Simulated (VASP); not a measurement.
Computed with PBEsol GGA, VASP's PBE PAW potentials (set 64) (plane waves; VASP).

Gaps are without spin-orbit coupling.

```
Item                                                   Result
---------------------------------------------  --------------
volume per atom                                29.50 Å^3/atom
band gap (over mesh and band path)                    0.33 eV
smallest direct gap (over mesh and band path)         0.33 eV
```

Which relaxed crystal gives these values?
A. ZnCdS2, P3m1 (156)
B. Cd4TeSe3, Pmm2 (25)
C. HgI2, Cmc2_1 (36)
D. MgS, F-43m (216)

B, Cd4TeSe3, Pmm2 (25)
